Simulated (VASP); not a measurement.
# MgGaPt (P1) in VASP: single point with r2SCAN

Aim: the single point of MgGaPt with r2SCAN.

Everything below comes from runs of VASP 6.6.1. Logs are shortened: lines on timing, memory, paths and dates and some standing lists are left out, and cuts for length are marked.

## 1. The crystal as given

The typed cell holds 6 atoms: a = 4.236 Å, b = 4.287 Å, c = 5.740 Å, α = 90.88°, β = 91.92°, γ = 118.98°.

The cell was built by a generator and needn't be a form met in nature.

## 2. Single point, r2SCAN

The input, POSCAR:

```
MgGaPt
1.0
    4.2355331800      0.0227727600     -0.0725178800
   -2.0980440200      3.7379560300     -0.0328287800
   -0.0934288300     -0.1027789100      5.7378566800
Ga Pt Mg
2 2 2
Direct
    0.3283280000      0.6522910000      0.7445660000
    0.6509530000      0.3360520000      0.2452650000
    0.3163550000      0.6648320000      0.2586210000
    0.6573760000      0.3150420000      0.7507410000
    0.9971990000      0.0155370000      0.0033250000
    0.0132200000      0.0142110000      0.5102940000
```

The input, INCAR.step1:

```
SYSTEM = MgGaPt
  ALGO = Normal
  EDIFF = 1E-4
  ENCUT = 520
  GGA = PE
  ISMEAR = -1
  LASPH = .True.
  LCHARG = .False.
  LREAL = .False.
  LWAVE = .True.
  NBANDS = 34
  NELM = 100
  PREC = Accurate
  SIGMA = 0.1
```

The input, INCAR.step2:

```
SYSTEM = MgGaPt
  ALGO = Normal
  EDIFF = 1E-6
  ENCUT = 520
  ISIF = 2
  ISMEAR = -1
  ISTART = 1
  LASPH = .True.
  LCHARG = .True.
  LELF = .True.
  LMIXTAU = .True.
  LREAL = .False.
  LVHAR = .True.
  LWAVE = .False.
  METAGGA = R2SCAN
  NBANDS = 34
  NELM = 100
  PREC = Accurate
  SIGMA = 0.1
```

The input, KPOINTS:

```
Automatic mesh
0
Gamma
  5 5 3
  0.5 0 0
```

Potentials or basis: VASP PAW PBE potentials, release 64 (Ga_d, Pt, Mg).

The run is started by

```console
$ cat potpaw_PBE.64/Ga_d/POTCAR potpaw_PBE.64/Pt/POTCAR potpaw_PBE.64/Mg/POTCAR > POTCAR
$ cp INCAR.step1 INCAR
$ mpirun -np 1 vasp_std > vasp.out
$ cp INCAR.step2 INCAR
$ mpirun -np 1 vasp_std > vasp.out
```

OUTCAR:

```text
SYSTEM = MgGaPt
   EDIFF = 1E-6
   ENCUT = 520
   ISIF = 2
   ISMEAR = -1
   ISTART = 1
   LASPH = .True.
   LREAL = .False.
   METAGGA = R2SCAN
   NELM = 100
   PREC = Accurate

 ion  position               nearest neighbor table
   1  0.328  0.652  0.745-   4 2.45   4 2.48   4 2.49   6 2.70   3 2.79   6 2.82   5 2.83   5 2.86
                             6 2.93   3 2.95   5 2.96
   2  0.651  0.336  0.245-   3 2.44   3 2.46   3 2.52   5 2.74   5 2.83   4 2.84   6 2.87   4 2.90
                             6 2.92   6 2.92   5 2.95
   3  0.316  0.665  0.259-   2 2.44   2 2.46   2 2.52   1 2.79   5 2.80   6 2.81   5 2.85   6 2.88
                             6 2.90   1 2.95   5 2.98
   4  0.657  0.315  0.751-   1 2.45   1 2.48   1 2.49   6 2.70   5 2.74   6 2.79   2 2.84   5 2.90
                             2 2.90   5 2.95   6 3.01
   5  0.997  0.016  0.003-   2 2.74   4 2.74   3 2.80   2 2.83   6 2.83   1 2.83   3 2.85   1 2.86
                             4 2.90   6 2.91   2 2.95   4 2.95   1 2.96   3 2.98
   6  0.013  0.014  0.510-   4 2.70   1 2.70   4 2.79   3 2.81   1 2.82   5 2.83   2 2.87   3 2.88
                             3 2.90   5 2.91   2 2.92   2 2.92   1 2.93   4 3.01

  LATTYP: Found a triclinic cell.
 ALAT       =     9.3667447392
 B/A-ratio  =     1.2014327215
 C/A-ratio  =     0.6127569127
 COS(alpha) =     0.0009458823
 COS(beta)  =     0.6208971696
 COS(gamma) =     0.7698928097

  Lattice vectors:

 A1 = (   6.4270060300,  -3.6124043600,  -5.7775457800)
 A2 = (   8.4316212200,  -7.4531393000,  -0.0068603200)
 A3 = (   0.0934288300,   0.1027789100,  -5.7378566800)

Analysis of symmetry for initial positions (statically):
=====================================================================
 Subroutine PRICEL returns:
 Original cell was already a primitive cell.

 Routine SETGRP: Setting up the symmetry group for a
 triclinic supercell.

 Subroutine GETGRP returns: Found  1 space group operations
 (whereof  1 operations were pure point group operations)
 out of a pool of  2 trial point group operations.

The static configuration has the point symmetry C_1 .

Analysis of symmetry for dynamics (positions and initial velocities):
=====================================================================
 Subroutine PRICEL returns:
 Original cell was already a primitive cell.

 Routine SETGRP: Setting up the symmetry group for a
 triclinic supercell.

 Subroutine GETGRP returns: Found  1 space group operations
 (whereof  1 operations were pure point group operations)
 out of a pool of  2 trial point group operations.

The dynamic configuration has the point symmetry C_1 .

 Subroutine INISYM returns: Found  1 space group operations
 (whereof  1 operations are pure point group operations),
 and found     1 'primitive' translations

----------------------------------------------------------------------------------------

                                     Primitive cell

  volume of cell :      91.0621

  direct lattice vectors                    reciprocal lattice vectors
     4.235533180  0.022772760 -0.072517880     0.235493030  0.132232263  0.006203105
    -2.098044020  3.737956030 -0.032828780    -0.001353072  0.266808213  0.004757149
    -0.093428830 -0.102778910  5.737856680     0.002968536  0.003197743  0.174386720

  length of vectors
     4.236215146  4.286628246  5.739537589     0.270149620  0.266854049  0.174441297

  position of ions in fractional coordinates (direct lattice)
     0.328328000  0.652291000  0.744566000
     0.650953000  0.336052000  0.245265000
     0.316355000  0.664832000  0.258621000
     0.657376000  0.315042000  0.750741000
     0.997199000  0.015537000  0.003325000
     0.013220000  0.014211000  0.510294000

  ion indices of the primitive-cell ions
   primitive index   ion index
                 1           1
                 2           2
                 3           3
                 4           4
                 5           5
                 6           6

----------------------------------------------------------------------------------------

 KPOINTS: Automatic mesh

Automatic generation of k-mesh.
 Grid dimensions read from file:
 generate k-points for:    5    5    3

 Generating k-lattice:

  Cartesian coordinates                     Fractional coordinates (reciprocal lattice)
     0.047098606  0.026446453  0.001240621     0.200000000  0.000000000  0.000000000
    -0.000270614  0.053361643  0.000951430    -0.000000000  0.200000000  0.000000000
     0.000989512  0.001065914  0.058128907     0.000000000 -0.000000000  0.333333333

  Length of vectors
     0.054029924  0.053370810  0.058147099

  Shift w.r.t. Gamma in fractional coordinates (k-lattice)
     0.500000000  0.000000000  0.000000000

 Subroutine IBZKPT returns following result:
 ===========================================

 Found     38 irreducible k-points:

 Following reciprocal coordinates:
            Coordinates               Weight
  0.100000  0.000000  0.000000      2.000000
  0.300000  0.000000  0.000000      2.000000
  0.500000  0.000000  0.000000      1.000000
  0.100000  0.200000  0.000000      2.000000
  0.300000  0.200000  0.000000      2.000000
  0.500000  0.200000  0.000000      2.000000
[... 16 lines left out ...]
 -0.100000  0.200000  0.333333      2.000000
  0.100000  0.400000  0.333333      2.000000
 [... further k-points ...]
   k-points           NKPTS =     38   k-points in BZ     NKDIM =     38   number of bands    NBANDS=     34
   number of dos      NEDOS =    301   number of ions     NIONS =      6
   total plane-waves  NPLWV =  49152
   dimension x,y,z NGX =    32 NGY =   32 NGZ =   48
   dimension x,y,z NGXF=    64 NGYF=   64 NGZF=   96
   ions per type =               2   2   2
   NGX,Y,Z   is equivalent  to a cutoff of  12.56, 12.41, 13.90 a.u.
   NGXF,Y,Z  is equivalent  to a cutoff of  25.12, 24.82, 27.81 a.u.
 SYSTEM =  MgGaPt
   PREC   = accura    normal or accurate (medium, high low for compatibility)
   ISTART =      1    job   : 0-new  1-cont  2-samecut
   ICHARG =      0    charge: 1-file 2-atom 10-const
   ISPIN  =      1    spin polarized calculation?
   LNONCOLLINEAR =      F non collinear calculations
   LSORBIT =      F    spin-orbit coupling
   LASPH  =      T    aspherical Exc in radial PAW
   ENCUT  =  520.0 eV  38.22 Ry    6.18 a.u.   7.88  7.97 10.67*2*pi/ulx,y,z
   NELM   =    100;   NELMIN=  2; NELMDL=  0     # of ELM steps
   EDIFF  = 0.1E-05   stopping-criterion for ELM
   LREAL  =      F    real-space projection
   EDIFFG = 0.1E-04   stopping-criterion for IOM
   NSW    =      0    number of steps for IOM
   IBRION =     -1    ionic relax: 0-MD 1-quasi-New 2-CG
   NFREE  =      0    steps in history (QN), initial steepest desc. (CG)
   ISIF   =      2    stress and relaxation
   ISYM   =      2    0-nonsym 1-usesym 2-fastsym
   POTIM  = 0.5000    time-step for ionic-motion
   TEBEG  =    0.0;   TEEND  =   0.0 temperature during run
   PSTRESS=    0.0 pullay stress
   NELECT =      50.0000    total number of electrons
   NUPDOWN=      -1.0000    fix difference up-down
   EMIN   =  10.00;   EMAX   =-10.00  energy-range for DOS
   EFERMI =   0.00;   METHOD = LEGACY
   ISMEAR =    -1;   SIGMA  =   0.10  broadening in eV -4-tet -1-fermi 0-gaus
   EFERMI_NEDOS =   21; number of points for ismear=-14 and -15
   IALGO  =     38    algorithm
   IMIX   =      4    mixing-type and parameters
     AMIX     =   0.40;   BMIX     =  1.00
     AMIX_MAG =   1.60;   BMIX_MAG =  1.00
  volume/ion in A,a.u.               =      15.18       102.42
  Fermi-wavevector in a.u.,A,eV,Ry     =   1.340558  2.533288 24.450979  1.797096
  Thomas-Fermi vector in A             =   2.468862
   LORBIT       =      0    0 simple, 1 ext, 2 COOP (PROOUT), +10 PAW based schemes
   METAGGA = R2SCAN    functional components
   LHFCALC =     F    Hartree Fock is set to
   AEXX    =    0.0000 exact exchange contribution
   IVDW    =     0    specifies the selected vdW correction
   LEPSILON=     F    determine dielectric tensor
   LRPA    =     F    only Hartree local field effects (RPA)
 non-spin polarized calculation
  energy-cutoff  :      520.00
  volume of cell :       91.06
 maximum number of plane-waves:      2471
   NGX = 15   NGY = 15   NGZ = 21

 number of electron      49.9999995 magnetization

 Free energy of the ion-electron system (eV)
  ---------------------------------------------------
  ext. energy  EPLUGINS =         0.00000000
  ---------------------------------------------------
  free energy    TOTEN  =      -138.42265986 eV

  energy without entropy =     -138.36987692  energy(sigma->0) =     -138.39626839

 E-fermi :   7.8851     XC(G=0): -12.7988

 val. band max:        7.8739062154   @ k =  -0.1000  -0.4000   0.3333
 cond. band min:       7.8954125871   @ k =  -0.3000   0.0000   0.3333
 fundamental gap:      0.0215063717
 Fermi energy:         7.8851105146

 k-point     1 :       0.1000    0.0000    0.0000
  band No.  band energies     occupation
      1      -7.6581      2.00000
      2      -7.6449      2.00000
      3      -7.6075      2.00000
      4      -7.5998      2.00000
      5      -7.5774      2.00000
      6      -7.5727      2.00000
[... 26 lines left out ...]
     33      14.7665      0.00000
     34      15.1485      0.00000

 k-point     2 :       0.3000    0.0000    0.0000
  band No.  band energies     occupation
      1      -7.6461      2.00000
      2      -7.6310      2.00000
      3      -7.6144      2.00000
      4      -7.6074      2.00000
      5      -7.6000      2.00000
      6      -7.5881      2.00000
[... 26 lines left out ...]
     33      15.7209      0.00000
     34      16.0509      0.00000

 k-point     3 :       0.5000    0.0000    0.0000
  band No.  band energies     occupation
      1      -7.6392      2.00000
      2      -7.6294      2.00000
      3      -7.6191      2.00000
      4      -7.6158      2.00000
      5      -7.6075      2.00000
      6      -7.5980      2.00000
[... 26 lines left out ...]
     33      17.2837      0.00000
     34      17.8735      0.00000

 k-point     4 :       0.1000    0.2000    0.0000
  band No.  band energies     occupation
      1      -7.6484      2.00000
      2      -7.6348      2.00000
      3      -7.6162      2.00000
      4      -7.6027      2.00000
      5      -7.5919      2.00000
      6      -7.5809      2.00000
[... 26 lines left out ...]
     33      15.4863      0.00000
     34      15.7825      0.00000

 k-point     5 :       0.3000    0.2000    0.0000
  band No.  band energies     occupation
      1      -7.6371      2.00000
      2      -7.6277      2.00000
      3      -7.6271      2.00000
      4      -7.6231      2.00000
      5      -7.5989      2.00000
      6      -7.5904      2.00000
[... 621 lines left out ...]
 k-point    22 :      -0.3000    0.2000    0.3333
  band No.  band energies     occupation
      1      -7.6401      2.00000
      2      -7.6299      2.00000
      3      -7.6022      2.00000
      4      -7.5986      2.00000
      5      -7.5902      2.00000
      6      -7.5831      2.00000
[... 26 lines left out ...]
     33      15.3567      0.00000
     34      16.0611      0.00000

 k-point    23 :      -0.1000    0.2000    0.3333
  band No.  band energies     occupation
      1      -7.6456      2.00000
      2      -7.6351      2.00000
      3      -7.6015      2.00000
      4      -7.5985      2.00000
      5      -7.5825      2.00000
      6      -7.5767      2.00000
[... 26 lines left out ...]
     33      14.8256      0.00000
     34      15.1318      0.00000

 k-point    24 :       0.1000    0.4000    0.3333
  band No.  band energies     occupation
      1      -7.6305      2.00000
      2      -7.6235      2.00000
      3      -7.6155      2.00000
      4      -7.6101      2.00000
      5      -7.6015      2.00000
      6      -7.5877      2.00000
[... 26 lines left out ...]
     33      16.4764      0.00000
     34      16.8376      0.00000

 [... further k-points ...]

------------------------ aborting loop because EDIFF is reached ----------------------------------------

  FORCE on cell =-STRESS in cart. coord.  units (eV):
  Direction    XX          YY          ZZ          XY          YZ          ZX
  --------------------------------------------------------------------------------------
  -------------------------------------------------------------------------------------
  Total        7.4069711      5.6072459      3.5882966     -0.5475104      0.9876036      0.7783647
  in kB      130.3207988     98.6558146     63.1337248     -9.6330872     17.3762380     13.6948171
  external PRESSURE =      97.3701128 kB  Pullay stress =       0.0000000 kB

 VOLUME and BASIS-vectors are now :
 -----------------------------------------------------------------------------
  energy-cutoff  :      520.00
  volume of cell :       91.06
      direct lattice vectors                 reciprocal lattice vectors
     4.235533180  0.022772760 -0.072517880     0.235493030  0.132232263  0.006203105
    -2.098044020  3.737956030 -0.032828780    -0.001353072  0.266808213  0.004757149
    -0.093428830 -0.102778910  5.737856680     0.002968536  0.003197743  0.174386720

 POSITION                                       TOTAL-FORCE (eV/Angst)
 -----------------------------------------------------------------------------------
     -0.04746      2.36919      4.22699        -0.274764      0.477001      0.093329
      2.02917      1.24576      1.34906         0.374660     -0.156190      0.066131
     -0.07908      2.46574      1.43916         0.068587      0.480389     -0.010962
      2.05323      1.11542      4.24963         0.112416      0.115046      0.243431
      4.19076      0.08044     -0.05375         0.055114     -0.439182      0.067363
     -0.02150      0.00097      2.92657        -0.336013     -0.477064     -0.459291
 -----------------------------------------------------------------------------------
    total drift:                                0.011460     -0.001018     -0.006213

  FREE ENERGIE OF THE ION-ELECTRON SYSTEM (eV)
  ---------------------------------------------------
  free  energy   TOTEN  =      -138.4226598585 eV

  energy  without entropy=     -138.3698769169  energy(sigma->0) =     -138.39626839
```

Wall time 5.5 min (1 thread of Intel Xeon Platinum 8488C (Sapphire Rapids), shared host); peak memory 0.29 GiB.

What came out:

```
Free energy            : -138.4227 eV
Pressure               : 9.7 GPa
Largest force          : 0.743 eV/Å
Band gap on the k mesh : none (metal or under the smearing width)
```

Forces in eV/Å, atoms in the order of the input:
```
Ga  -0.275  0.477  0.093
Ga   0.375 -0.156  0.066
Pt   0.069  0.480 -0.011
Pt   0.112  0.115  0.243
Mg   0.055 -0.439  0.067
Mg  -0.336 -0.477 -0.459
```

Stress tensor (GPa, compression positive):
```
13.03 -0.96  1.37
-0.96  9.87  1.74
 1.37  1.74  6.31
```

Caveat: the k mesh is coarse (spacing up to 0.37 Å⁻¹), so the values aren't converged; the PAW data sets were made with another functional, which shifts forces and pressure a little.
